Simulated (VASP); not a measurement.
```
CELL_PARAMETERS angstrom
      4.99303     0.00000     0.00000
     -2.49652     4.32409     0.00000
      0.00000     0.00000     3.85716
ATOMIC_POSITIONS crystal
  Gd 0.00000 0.00000 0.00000
  Co 0.33333 0.66667 0.00000
  Co 0.66667 0.33333 0.00000
  Co 0.50000 0.00000 0.50000
  Co 0.50000 0.50000 0.50000
  Co 0.00000 0.50000 0.50000
```

Computed with PBEsol GGA, VASP's PBE PAW potentials (set 64) (plane waves; VASP 6.6.1). Settings: 300 eV cut-off, 5×5×6 Γ-centred mesh, Fermi-Dirac smearing of 0.10 eV, potentials Gd Co.

At this cut-off the stress carries a Pulay error, which pulls relaxed volumes low. The run was started with the Gd and Co moments parallel and stayed in that ferromagnetic order. GdCo5's ground state is ferrimagnetic, with Gd antiparallel to Co, so the results here are for a higher magnetic state.

Question: Predict the cell moment, energy per atom (σ→0), pressure, band gap (on the k-mesh) with the smallest direct gap where there is one.

Answer: 
```yaml
band gap (on the k-mesh): none (metal, semimetal or under 0.01 eV)
cell_moment: 14.02 μB
energy per atom (σ→0): -8.493 eV/atom
pressure: -6.77 GPa
```

Question: Give the moment on each site (PAW-sphere projection).

Answer: 
```tsv
site	moment (μB)
Gd1	6.66
Co2	1.50
Co3	1.50
Co4	1.47
Co5	1.47
Co6	1.47
```

The structure comes from a computed database's GdCo5 entry; how it stands against other phases isn't given here. The cell was not relaxed at this level.
